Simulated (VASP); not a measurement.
# YLu with SCAN + D3: from relaxation to properties

Aim: relax YLu, then compute properties on the relaxed cell. The steps: rough relaxation of the start cell, relaxing cell and atoms (SCAN + D3), density, ELF and potential (SCAN + D3), band structure (SCAN + D3), total and projected DOS (SCAN + D3), bands along the symmetry lines (SCAN + D3 + SOC), zone-centre phonons (SCAN + D3) and optical spectrum (SCAN + D3). The cell is invented: it takes the structure of a Materials Project entry for InBi (space group 216 there), with all of its atoms replaced by other elements, volume scaled by an estimate. It may not be a known or stable phase.

Calculated with VASP 6.6.1; SCAN with D3, 4f electrons in the core; plane waves and PAW (Lu_3, Y_sv).

### 1. The structure

Before any relaxation, the start is as follows. The structure is cubic, space group F-43m (No. 216). The conventional cell has a = 7.033 Å, b = 7.033 Å, c = 7.033 Å, α = 90.00°, β = 90.00°, γ = 90.00°. Lu has 4 Y at 3.05 Å nearest. Y has 4 Lu at 3.05 Å nearest. It derives from InBi. it takes the structure of a Materials Project entry for InBi (space group 216 there), with all of its atoms replaced by other elements, volume scaled by an estimate. Farther neighbours are not listed.

As a file:

```xyz
2
Lattice="0.0000 3.5164 3.5164 3.5164 0.0000 3.5164 3.5164 3.5164 0.0000" Properties=species:S:1:pos:R:3 pbc="T T T"
Lu    1.7582    1.7582    1.7582
Y     0.0000    0.0000    0.0000
```

### 2. Rough relaxation of the start cell

The start is only an estimate, so a cheap relaxation brings it near a minimum before any careful run. SCAN adds the kinetic-energy density; it is numerically more delicate than r2SCAN. A dispersion term adds the long-range attraction that semilocal functionals lack. D3 makes the C6 coefficients depend on coordination; zero damping switches the term off at short range.

Input file INCAR:

```
SYSTEM = YLu
PREC = Normal
ENCUT = 400
EDIFF = 1E-05
NELM = 60
ISMEAR = 1
SIGMA = 0.2
LREAL = .FALSE.
ALGO = Normal
METAGGA = SCAN
IVDW = 11
LASPH = .TRUE.
NBANDS = 16
LORBIT = 11
LWAVE = .FALSE.
LCHARG = .FALSE.
IBRION = 2
NSW = 40
ISIF = 3
EDIFFG = -0.04
```

Input file POSCAR:

```
YLu
1.0
    0.0000000000      3.5164050000      3.5164050000
    3.5164050000      0.0000000000      3.5164050000
    3.5164050000      3.5164050000      0.0000000000
Lu Y
1 1
Direct
    0.2500000000      0.2500000000      0.2500000000
    0.0000000000      0.0000000000      0.0000000000
```

Input file KPOINTS:

```
Automatic mesh
0
Gamma
4 4 4
0 0 0
```

PAW data sets: Lu_3 and Y_sv (PBE family, release 64).

The run is started by

```console
$ mpirun -np 1 vasp_std
```

The program printed:

```text
[banner, memory and clock lines left out]
running    1 mpi-ranks, on    1 nodes
 distrk:  each k-point on    1 cores,    1 groups
 distr:  one band on    1 cores,    1 groups

 POSCAR found type information on POSCAR LuY
 POSCAR found :  2 types and       2 ions
|                                                                             |
|               ----> ADVICE to this user running VASP <----                  |
|                                                                             |
|     You enforced a specific xc type in the INCAR file but a different       |
|     [... a line on the potential file left out ...]
|     I HOPE YOU KNOW WHAT YOU ARE DOING!                                     |
|                                                                             |

 LDA part: xc-table for (None), standard interpolation
 POSCAR, INCAR and KPOINTS ok, starting setup
 FFT: planning ... GRIDC
 FFT: planning ... GRID_SOFT
 FFT: planning ... GRID
 WAVECAR not read
 entering main loop
       N       E                     dE             d eps       ncg     rms          rms(c)
DAV:   1    -0.123162021714E+02   -0.12316E+02   -0.85676E+03   392   0.105E+03
DAV:   2    -0.804622525652E+02   -0.68146E+02   -0.67045E+02   440   0.438E+02
DAV:   3    -0.837929829280E+02   -0.33307E+01   -0.30075E+01   480   0.438E+01
DAV:   4    -0.839922576952E+02   -0.19927E+00   -0.19866E+00   328   0.757E+00
DAV:   5    -0.840158562116E+02   -0.23599E-01   -0.23543E-01   448   0.263E+00    0.202E+01
DAV:   6    -0.792530602287E+02    0.47628E+01   -0.79250E+00   424   0.210E+01    0.100E+01
DAV:   7    -0.790112925612E+02    0.24177E+00   -0.69264E-01   448   0.560E+00    0.687E+00
DAV:   8    -0.790178884688E+02   -0.65959E-02   -0.31431E-01   384   0.375E+00    0.112E+00
DAV:   9    -0.790090307484E+02    0.88577E-02   -0.73620E-02   480   0.201E+00    0.611E-01
DAV:  10    -0.790097793864E+02   -0.74864E-03   -0.31133E-03   368   0.496E-01    0.152E-01
DAV:  11    -0.790096084159E+02    0.17097E-03   -0.52379E-04   392   0.210E-01    0.903E-02
DAV:  12    -0.790093697749E+02    0.23864E-03   -0.72376E-04   376   0.180E-01    0.665E-02
DAV:  13    -0.790093821473E+02   -0.12372E-04   -0.60457E-05   384   0.730E-02    0.220E-02
DAV:  14    -0.790093266239E+02    0.55523E-04   -0.13557E-05   280   0.319E-02    0.150E-02
DAV:  15    -0.790093040358E+02    0.22588E-04   -0.35960E-06   192   0.373E-02    0.529E-03
DAV:  16    -0.790093045117E+02   -0.47589E-06   -0.93968E-07   168   0.210E-02
   1 F= -.79117326E+02 E0= -.79111546E+02  d E =-.791173E+02
 curvature:   0.00 expect dE= 0.000E+00 dE for cont linesearch  0.000E+00
 trial: gam= 0.00000 g(F)=  0.145E-41 g(S)=  0.450E-01 ort = 0.000E+00 (trialstep = 0.100E+01)
 search vector abs. value=  0.450E-01
 bond charge predicted
       N       E                     dE             d eps       ncg     rms          rms(c)
DAV:   1    -0.794868636577E+02   -0.47756E+00   -0.85117E+00   352   0.507E+01    0.430E+00
DAV:   2    -0.792036164405E+02    0.28325E+00   -0.11247E+00   416   0.103E+01    0.232E+00
DAV:   3    -0.790675255956E+02    0.13609E+00   -0.84721E-01   456   0.827E+00    0.162E+00
DAV:   4    -0.790598712086E+02    0.76544E-02   -0.86770E-02   352   0.217E+00    0.830E-01
DAV:   5    -0.790604804418E+02   -0.60923E-03   -0.33707E-02   488   0.133E+00    0.232E-01
DAV:   6    -0.790603080520E+02    0.17239E-03   -0.65643E-03   400   0.420E-01    0.143E-01
DAV:   7    -0.790606455625E+02   -0.33751E-03   -0.10620E-03   456   0.197E-01    0.814E-02
DAV:   8    -0.790608588309E+02   -0.21327E-03   -0.12256E-03   488   0.248E-01    0.336E-02
DAV:   9    -0.790608372326E+02    0.21598E-04   -0.18953E-04   480   0.997E-02    0.250E-02
DAV:  10    -0.790608339290E+02    0.33036E-05   -0.99172E-06   200   0.294E-02
   2 F= -.79174072E+02 E0= -.79173005E+02  d E =-.567463E-01
[...]
3 F= -.79216564E+02 E0= -.79215425E+02  d E =-.992384E-01
 curvature:  -0.92 expect dE=-0.573E-02 dE for cont linesearch -0.573E-02
 ZBRENT: extrapolating
 opt :   2.4890  next Energy=   -79.220186 (dE=-0.103E+00)
 bond charge predicted
       N       E                     dE             d eps       ncg     rms          rms(c)
DAV:   1    -0.791751255704E+02   -0.78225E-01   -0.16770E+00   368   0.239E+01    0.175E+00
DAV:   2    -0.791242441488E+02    0.50881E-01   -0.25142E-01   424   0.475E+00    0.887E-01
DAV:   3    -0.790993640184E+02    0.24880E-01   -0.18710E-01   456   0.371E+00    0.630E-01
DAV:   4    -0.790973317757E+02    0.20322E-02   -0.19756E-02   384   0.105E+00    0.330E-01
DAV:   5    -0.790979137699E+02   -0.58199E-03   -0.73631E-03   504   0.678E-01    0.142E-01
DAV:   6    -0.790978221557E+02    0.91614E-04   -0.55346E-04   376   0.180E-01    0.957E-02
DAV:   7    -0.790977025364E+02    0.11962E-03   -0.78390E-04   480   0.141E-01    0.389E-02
DAV:   8    -0.790976079313E+02    0.94605E-04   -0.66372E-05   432   0.768E-02    0.171E-02
DAV:   9    -0.790975449668E+02    0.62965E-04   -0.76926E-06   160   0.372E-02    0.703E-03
DAV:  10    -0.790975108508E+02    0.34116E-04   -0.44918E-06   136   0.490E-02    0.238E-03
DAV:  11    -0.790975143178E+02   -0.34670E-05   -0.14310E-06   128   0.260E-02
   4 F= -.79220132E+02 E0= -.79219314E+02  d E =-.102807E+00
 curvature:  -0.58 expect dE=-0.355E-04 dE for cont linesearch -0.355E-04
 trial: gam= 0.00000 g(F)=  0.476E-41 g(S)=  0.611E-04 ort =-0.166E-02 (trialstep = 0.130E+01)
 search vector abs. value=  0.611E-04
 reached required accuracy - stopping structural energy minimisation
```

It took 56 s on 1 MPI rank of AMD EPYC 9R45, shared host; peak memory 0.14 GiB.

Lines that name or quote the potential files are left out of all logs, and their timing lines are given in words.

OUTCAR, selected parts (step 2):

```text
ion  position               nearest neighbor table
   1  0.250  0.250  0.250-   2 3.05   2 3.05   2 3.05   2 3.05
   2  0.000  0.000  0.000-   1 3.05   1 3.05   1 3.05   1 3.05

  LATTYP: Found a face centered cubic cell.
 ALAT       =     7.0328100000

 Subroutine GETGRP returns: Found 24 space group operations
 (whereof 24 operations were pure point group operations)

The static configuration has the point symmetry T_d .

 Found      8 irreducible k-points:

   k-points           NKPTS =      8   k-points in BZ     NKDIM =      8   number of bands    NBANDS=     16

   dimension x,y,z NGX =    24 NGY =   24 NGZ =   24
   dimension x,y,z NGXF=    48 NGYF=   48 NGZF=   48

   ENCUT  =  400.0 eV  29.40 Ry    5.42 a.u.   8.11  8.11  8.11*2*pi/ulx,y,z

   NELECT =      20.0000    total number of electrons

 k-points in reciprocal lattice and weights: Automatic mesh
   0.00000000  0.00000000  0.00000000       0.016
   0.25000000  0.00000000  0.00000000       0.125
   0.50000000  0.00000000  0.00000000       0.062
   0.25000000  0.25000000  0.00000000       0.094
   0.50000000  0.25000000  0.00000000       0.375
  -0.25000000  0.25000000  0.00000000       0.188
   0.50000000  0.50000000  0.00000000       0.047
  -0.25000000  0.50000000  0.25000000       0.094

 Edisp (eV)   -0.11967

 average (electrostatic) potential at core
       1 -37.8251       2 -43.8398

 E-fermi :   1.4660

 k-point     1 :       0.0000    0.0000    0.0000
  band No.  band energies     occupation
    ...
      4     -26.2569      2.00000
      5     -22.3757      2.00000
      6     -22.3754      2.00000
      7     -22.3754      2.00000
      8      -3.1084      2.00000
      9       1.5929      0.13011
     10       1.5930      0.12996
     11       2.3533     -0.00000
     12       2.3533     -0.00000
     13       2.3537     -0.00000
    ...

 k-point     2 :       0.2500    0.0000    0.0000
  band No.  band energies     occupation
    ...
      6     -22.3643      2.00000
      7     -22.3640      2.00000
      8      -2.2665      2.00000
      9       1.3864      1.61811
     10       1.3865      1.61769
     11       2.1418     -0.00002
     12       2.6150     -0.00000
     13       2.7889     -0.00000
     14       2.7892     -0.00000
     15       4.2189     -0.00000
    ...

 k-point     3 :       0.5000    0.0000    0.0000
  band No.  band energies     occupation
    ...
      7     -22.3527      2.00000
      8      -0.7613      2.00000
      9       0.5649      2.00000
     10       1.5259      0.51752
     11       1.5260      0.51686
     12       2.4450     -0.00000
     13       2.4452     -0.00000
     14       2.5324     -0.00000
     15       5.1656     -0.00000
     16       5.1659     -0.00000

 Edisp (eV)   -0.12262

  Total       0.02907     0.02907     0.02907    -0.00000    -0.00000     0.00000
  in kB       0.61942     0.61942     0.61942    -0.00000    -0.00000     0.00000
  external pressure =        0.62 kB  Pullay stress =        0.00 kB

  energy-cutoff  :      400.00
  volume of cell :       75.19
      direct lattice vectors                 reciprocal lattice vectors
     0.000000000  3.349948042  3.349948042    -0.149256046  0.149256046  0.149256046
     3.349948042  0.000000000  3.349948042     0.149256046 -0.149256046  0.149256046
     3.349948042  3.349948042 -0.000000000     0.149256046  0.149256046 -0.149256046

 POSITION                                       TOTAL-FORCE (eV/Angst)
 -----------------------------------------------------------------------------------
      1.67497      1.67497      1.67497        -0.000000     -0.000000     -0.000000
      6.69990      6.69990      6.69990         0.000000      0.000000      0.000000
 -----------------------------------------------------------------------------------
    total drift:                                0.000076      0.000076      0.000076

  FREE ENERGIE OF THE ION-ELECTRON SYSTEM (eV)
  ---------------------------------------------------
  free  energy   TOTEN  =       -79.2201323929 eV

  energy  without entropy=      -79.2176767565  energy(sigma->0) =      -79.21931385

 reached required accuracy - stopping structural energy minimisation

 total charge
# of ion       s       p       d       f       tot
--------------------------------------------------
    1        0.663   6.171   1.059   0.000   7.893
    2        2.200   6.143   1.233   0.013   9.589
--------------------------------------------------
tot          2.863  12.314   2.292   0.013  17.482

[... 3 further parts left out ...]
```

The data set Lu_3 holds the 4f electrons frozen in the core, so no f bands or f moments appear. The k-mesh is coarse for a metal. This relaxation is a rough one on cheap settings, only to bring the start near its minimum. The PAW data sets were made with PBE, which is usual practice but a small mismatch for other functionals. After so large a change of volume the plane waves of the start cell no longer fit, so the final stress carries a basis-set error. Dispersion corrections of this kind ignore metallic screening and tend to overbind metals. The run keeps the 24 symmetry operations of its start, so it cannot find a distortion of lower symmetry.

Step by step:

```
step  energy less that of the first step (eV)  largest force (eV/Å)  pressure (GPa)  volume (Å³)
   1                                   0.0000                0.0000           -1.45        86.96
   2                                  -0.0567                0.0000           -1.97        82.09
   3                                  -0.0992                0.0000           -0.61        77.15
   4                                  -0.1028                0.0000            0.06        75.19
```

```
conventional cell, symmetrised  before  after   change
                         a (Å)   7.033  6.700   -4.7 %
                         b (Å)   7.033  6.700   -4.7 %
                         c (Å)   7.033  6.700   -4.7 %
              volume (Å³/atom)   43.48  37.59  -13.5 %
```

The relaxed structure:

```cif
data_structure
_symmetry_space_group_name_H-M 'P 1'
_symmetry_Int_Tables_number 1
_cell_length_a 4.7375
_cell_length_b 4.7375
_cell_length_c 4.7375
_cell_angle_alpha 60.000
_cell_angle_beta 60.000
_cell_angle_gamma 60.000
_cell_volume 75.19
loop_
_atom_site_label
_atom_site_type_symbol
_atom_site_fract_x
_atom_site_fract_y
_atom_site_fract_z
_atom_site_occupancy
Lu1 Lu 0.25000 0.25000 0.25000 1
Y2 Y 0.00000 0.00000 0.00000 1
```

This step gave:

```yaml
electrons: 20
bands: 16
irreducible_k_points: 8
symmetry_operations: 24
free_energy_toten: -79.2201 eV
energy_at_zero_smearing: -79.2193 eV
fermi_energy: 1.466 eV
pressure: 0.06194 GPa
metallic: yes
scf_cycles_over_all_ionic_steps: 48
```

It ends with forces that vanish by symmetry and a pressure of 0.06 GPa.

(Continued in part 2 of 4.)

[Lines on the potential files, build, host, timing and source positions are cut from VASP's logs without a mark.]

[Logs are printed without paths, hosts, clocks, repeated set-up lines and the standing remarks that a program may print on its own settings, such as how far it seeks lower states.]

[Hosts, paths, dates, database ids (printed as entryN), source tags and the programs' standing remarks are cut or masked in the printed files.]

[A measured line is paired with the nearest computed mode of its activity, which favours agreement.]

[In band tables of VASP the shares of atoms and orbitals are scaled to a sum of 1 inside the atoms' spheres.]
